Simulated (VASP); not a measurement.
Level of theory: LDA (Ceperley-Alder, Perdew-Zunger) + U (Dudarev), VASP's LDA PAW potentials (set 64) (plane waves; VASP 6.6.1).

The input files of a VASP run:

File KPOINTS:
```
Automatic mesh
0
Gamma
3 3 3
0 0 0
```

File POSCAR:
```
FeBiO3
1
    2.7487960000     1.5870180000     4.5606410000
   -2.7487960000     1.5870180000     4.5606410000
    0.0000000000    -3.1740370000     4.5606410000
Fe Bi O
2 2 6
Direct
  0.2233400000   0.2233400000   0.2233400000
  0.7233400000   0.7233400000   0.7233400000
  0.4989330000   0.4989330000   0.4989330000
  0.9989330000   0.9989330000   0.9989330000
  0.0361500000   0.8848300000   0.4336800000
  0.4336800000   0.0361500000   0.8848300000
  0.8848300000   0.4336800000   0.0361500000
  0.9336800000   0.3848300000   0.5361500000
  0.3848300000   0.5361500000   0.9336800000
  0.5361500000   0.9336800000   0.3848300000
```

**INCAR**
```
LORBIT = 11   ! lm-projected
LCHARG = .FALSE.
SIGMA = 0.02   ! width (eV)
SYSTEM = FeBiO3
LDAUJ = 0 0 0
LMAXMIX = 4   ! l cut-off of mixed one-centre charges
LDAUL = 2 -1 -1
LDAUU = 5.3 0 0
LWAVE = .FALSE.
ISMEAR = -1   ! Fermi-Dirac
LDAUTYPE = 2
EDIFF = 1E-6   ! SCF stop (eV)
LASPH = .TRUE.   ! aspherical one-centre terms
NELM = 100
LREAL = .FALSE.
LDAU = .TRUE.
ISIF = 2
PREC = Accurate
ALGO = Normal
ISPIN = 2   ! spin-polarised
ENCUT = 400   ! plane-wave cut-off (eV)
```

POTCAR, in this order: Fe Bi_d O (LDA.64 set). Program: vasp_std. The INCAR's line for the spin-polarised start is left out here.

What VASP printed:

OUTCAR:
```
 ion  position               nearest neighbor table
   1  0.223  0.223  0.223-  10 1.92   8 1.92   9 1.92   7 2.12   5 2.12   6 2.12   4 3.07   3 3.27
                             3 3.27   3 3.27   4 3.51   4 3.51   4 3.51
   2  0.723  0.723  0.723-   6 1.92   7 1.92   5 1.92   8 2.12   9 2.12  10 2.12   3 3.07   4 3.27
                             4 3.27   4 3.27   3 3.51   3 3.51   3 3.51
   3  0.499  0.499  0.499-   8 2.26  10 2.26   9 2.26   5 2.42   6 2.42   7 2.42   2 3.07   1 3.27
                             1 3.27   1 3.27   2 3.51   2 3.51   2 3.51   4 3.91   4 3.91   4 3.91
   4  0.999  0.999  0.999-   7 2.26   6 2.26   5 2.26   9 2.42  10 2.42   8 2.42   1 3.07   2 3.27
                             2 3.27   2 3.27   1 3.51   1 3.51   1 3.51   3 3.91   3 3.91   3 3.91
   5  0.036  0.885  0.434-   2 1.92   1 2.12   4 2.26   3 2.42
   6  0.434  0.036  0.885-   2 1.92   1 2.12   4 2.26   3 2.42
   7  0.885  0.434  0.036-   2 1.92   1 2.12   4 2.26   3 2.42
   8  0.934  0.385  0.536-   1 1.92   2 2.12   3 2.26   4 2.42
   9  0.385  0.536  0.934-   1 1.92   2 2.12   3 2.26   4 2.42
  10  0.536  0.934  0.385-   1 1.92   2 2.12   3 2.26   4 2.42
  LATTYP: Found a trigonal (rhomboedric) cell.
 ALAT       =     5.5564333806
 COS(alpha) =     0.5105336425
 Subroutine PRICEL returns:
 Original cell was already a primitive cell.
 Subroutine GETGRP returns: Found  6 space group operations
The static configuration has the point symmetry C_3 .
 The point group associated with its full space group is C_3v.
The dynamic configuration has the point symmetry C_3 .
The overall configuration has the point symmetry C_3 .
 Subroutine INISYM returns: Found  6 space group operations
 Subroutine IBZKPT returns following result:
 Found      6 irreducible k-points:

 Following reciprocal coordinates:
            Coordinates               Weight
  0.000000  0.000000  0.000000      1.000000
  0.333333 -0.000000  0.000000      6.000000
  0.333333  0.333333  0.000000      6.000000
 -0.333333  0.333333  0.000000      6.000000
  0.333333  0.333333  0.333333      2.000000
 -0.333333  0.333333  0.333333      6.000000
   k-points           NKPTS =      6   k-points in BZ     NKDIM =      6   number of bands    NBANDS=     53
   number of dos      NEDOS =    301   number of ions     NIONS =     10
   total plane-waves  NPLWV =  46656
...
```

OSZICAR:
```
       N       E                     dE             d eps       ncg     rms          rms(c)
DAV:   1     0.103400178965E+04    0.10340E+04   -0.33049E+04  1272   0.164E+03
DAV:   2     0.105777482517E+03   -0.92822E+03   -0.86624E+03  1338   0.494E+02
DAV:   3    -0.728239385749E+02   -0.17860E+03   -0.16971E+03  1453   0.231E+02
DAV:   4    -0.852980603020E+02   -0.12474E+02   -0.12287E+02  1564   0.638E+01
DAV:   5    -0.857425096681E+02   -0.44445E+00   -0.44369E+00  1720   0.124E+01    0.421E+01
DAV:   6    -0.682204417329E+02    0.17522E+02   -0.89287E+01  2081   0.126E+02    0.604E+01
DAV:   7    -0.696974124106E+02   -0.14770E+01   -0.18163E+01  1613   0.375E+01    0.298E+01
DAV:   8    -0.693997435095E+02    0.29767E+00   -0.27406E+00  1856   0.957E+00    0.210E+01
DAV:   9    -0.692638813803E+02    0.13586E+00   -0.74304E-01  1645   0.141E+01    0.873E+00
DAV:  10    -0.692962022837E+02   -0.32321E-01   -0.14695E-01  1491   0.581E+00    0.210E+00
DAV:  11    -0.692769087172E+02    0.19294E-01   -0.48435E-02  1707   0.315E+00    0.120E+00
DAV:  12    -0.692737388272E+02    0.31699E-02   -0.35212E-02  1908   0.219E+00    0.444E-01
DAV:  13    -0.692746315092E+02   -0.89268E-03   -0.83904E-03  1664   0.615E-01    0.117E-01
DAV:  14    -0.692746923063E+02   -0.60797E-04   -0.79847E-04  1742   0.240E-01    0.572E-02
DAV:  15    -0.692747353329E+02   -0.43027E-04   -0.93636E-05  2000   0.781E-02    0.416E-02
DAV:  16    -0.692747321216E+02    0.32112E-05   -0.27510E-05  1814   0.457E-02    0.108E-02
DAV:  17    -0.692747322267E+02   -0.10505E-06   -0.86019E-06  1374   0.290E-02
   1 F= -.69274732E+02 E0= -.69274732E+02  d E =-.194276E-11  mag=    10.0000
```

OUTCAR:
```
------------------------ aborting loop because EDIFF is reached ----------------------------------------
  FORCE on cell =-STRESS in cart. coord.  units (eV):
  Direction    XX          YY          ZZ          XY          YZ          ZX
  --------------------------------------------------------------------------------------
  Total       -2.3239021     -2.3239027     -2.5216374      0.0000000      0.0000002      0.0000000
  in kB      -31.1908217    -31.1908305    -33.8447753      0.0000000      0.0000025      0.0000000
  external PRESSURE =     -32.0754758 kB  Pullay stress =       0.0000000 kB
  volume of cell :      119.37
      direct lattice vectors                 reciprocal lattice vectors
     2.748796000  1.587018000  4.560641000     0.181897820  0.105018741  0.073089149
    -2.748796000  1.587018000  4.560641000    -0.181897820  0.105018741  0.073089149
     0.000000000 -3.174037000  4.560641000     0.000000000 -0.210037481  0.073089126
  FREE ENERGIE OF THE ION-ELECTRON SYSTEM (eV)
  ---------------------------------------------------
  free  energy   TOTEN  =       -69.2747322267 eV

  energy  without entropy=      -69.2747322267  energy(sigma->0) =      -69.27473223

 total charge

# of ion       s       p       d       tot
------------------------------------------
    1        0.405   0.593   5.900   6.898
    2        0.405   0.593   5.900   6.898
    3        1.651   0.904  10.045  12.600
    4        1.651   0.904  10.045  12.600
    5        1.583   3.455   0.000   5.038
    6        1.583   3.455   0.000   5.038
    7        1.583   3.455   0.000   5.038
    8        1.583   3.455   0.000   5.038
    9        1.583   3.455   0.000   5.038
   10        1.583   3.455   0.000   5.038
--------------------------------------------------
tot         13.611  23.722  31.890  69.224

 magnetization (x)

# of ion       s       p       d       tot
------------------------------------------
    1        0.020   0.045   4.287   4.353
    2        0.020   0.045   4.287   4.353
    3        0.006   0.014   0.002   0.022
    4        0.006   0.014   0.002   0.022
    5        0.010   0.176   0.000   0.186
    6        0.010   0.176   0.000   0.186
    7        0.010   0.176   0.000   0.186
    8        0.010   0.176   0.000   0.186
    9        0.010   0.176   0.000   0.186
   10        0.010   0.176   0.000   0.186
--------------------------------------------------
tot          0.114   1.172   8.578   9.864
```
(Selected blocks of OUTCAR.)

At this cut-off the stress carries a Pulay error, which pulls relaxed volumes low. The run has a spin-polarised start. It ends ferromagnetic, whereas real BiFeO3 is essentially a G-type antiferromagnet. Other spin orders were not tried in this run.

The structure comes from a computed database's FeBiO3 entry; how it stands against other phases isn't given here. The cell was not relaxed at this level. The k-mesh is coarse (spacing up to 0.47 per Å, 2π included), so the numbers may not be converged in it.
